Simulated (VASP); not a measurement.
Output of a VASP run:

### OSZICAR
```
       N       E                     dE             d eps       ncg     rms          rms(c)
DAV:   1     0.243036786447E+03    0.24304E+03   -0.16097E+04  1854   0.205E+03
DAV:   2     0.467090126568E+01   -0.23837E+03   -0.23395E+03  2023   0.435E+02
DAV:   3    -0.177400279837E+02   -0.22411E+02   -0.22264E+02  2197   0.122E+02
DAV:   4    -0.185670317797E+02   -0.82700E+00   -0.82480E+00  3226   0.215E+01
DAV:   5    -0.185791967907E+02   -0.12165E-01   -0.12164E-01  2337   0.220E+00    0.141E+01
DAV:   6    -0.181545326783E+02    0.42466E+00   -0.73998E-01  2916   0.102E+01    0.797E+00
DAV:   7    -0.180361292809E+02    0.11840E+00   -0.89198E-01  2330   0.513E+00    0.157E+00
DAV:   8    -0.180421081984E+02   -0.59789E-02   -0.13208E-01  2619   0.229E+00    0.886E-01
DAV:   9    -0.180392433469E+02    0.28649E-02   -0.20962E-02  2537   0.641E-01    0.131E-01
DAV:  10    -0.180396074949E+02   -0.36415E-03   -0.33284E-03  2249   0.298E-01    0.615E-02
DAV:  11    -0.180396328258E+02   -0.25331E-04   -0.13560E-04  2867   0.550E-02    0.268E-02
DAV:  12    -0.180396393307E+02   -0.65049E-05   -0.10763E-05  2353   0.233E-02    0.559E-03
DAV:  13    -0.180396398431E+02   -0.51244E-06   -0.13310E-06  1852   0.739E-03
   1 F= -.18039640E+02 E0= -.18038949E+02  d E =-.138171E-02
```

File OUTCAR:
```
------------------------ aborting loop because EDIFF is reached ----------------------------------------
  FORCE on cell =-STRESS in cart. coord.  units (eV):
  Direction    XX          YY          ZZ          XY          YZ          ZX
  --------------------------------------------------------------------------------------
  Total       -2.9261187     -2.9261188     -1.2617613      0.0000000     -0.0000000     -0.0000000
  in kB      -59.8417322    -59.8417334    -25.8041425      0.0000000     -0.0000000     -0.0000000
  external PRESSURE =     -48.4958694 kB  Pullay stress =       0.0000000 kB
  volume of cell :       78.34
      direct lattice vectors                 reciprocal lattice vectors
     4.377360000  0.000000000  0.000000000     0.228448197  0.131894627  0.000000000
    -2.188680000  3.790905000  0.000000000     0.000000000  0.263789253  0.000000000
     0.000000000  0.000000000  4.721100000     0.000000000  0.000000000  0.211815043
  FREE ENERGIE OF THE ION-ELECTRON SYSTEM (eV)
  ---------------------------------------------------
  free  energy   TOTEN  =       -18.0396398431 eV

  energy  without entropy=      -18.0382581284  energy(sigma->0) =      -18.03894899
```
(Selected blocks of OUTCAR.)

POSCAR:
```
Sr(GaH)2
1
    4.3773600000     0.0000000000     0.0000000000
   -2.1886800000     3.7909050000     0.0000000000
    0.0000000000     0.0000000000     4.7211000000
Sr Ga H
1 2 2
Direct
  0.0000000000   0.0000000000   0.0000000000
  0.3333330000   0.6666670000   0.4632100000
  0.6666670000   0.3333330000   0.5367900000
  0.3333330000   0.6666670000   0.1078300000
  0.6666670000   0.3333330000   0.8921700000
```

Problem. Write an INCAR and KPOINTS that could have produced this output.

Solution. Several could match; the one computed here: the input of the run itself, PBE GGA, plane waves, VASP's PBE PAW potentials (set 64).

INCAR:
```
SYSTEM = Sr(GaH)2
PREC = Accurate; ENCUT = 400; LREAL = .FALSE.
LASPH = .TRUE.; NELECT = 37.5
EDIFF = 1E-6; NELM = 100; ALGO = Normal
LMAXMIX = 4
ISMEAR = 0; SIGMA = 0.05
GGA = PE
ISIF = 2
LWAVE = .FALSE.; LCHARG = .FALSE.
```

### KPOINTS
```
Automatic mesh
0
Gamma
7 7 6
0 0 0
```

POTCAR, in this order: Sr_sv Ga_d H (PBE.64 set). Program: vasp_std.

The cell is charged, with a uniform compensating background.

The structure comes from a computed database's Ga2SrH2 entry (P-3m1); how it stands against other phases isn't given here. The cell was not relaxed at this level. The run is one of a series of settings (ISMEAR = 0, NELECT = 37.5, SIGMA = 0.05 against the base run), some of them coarse on purpose.
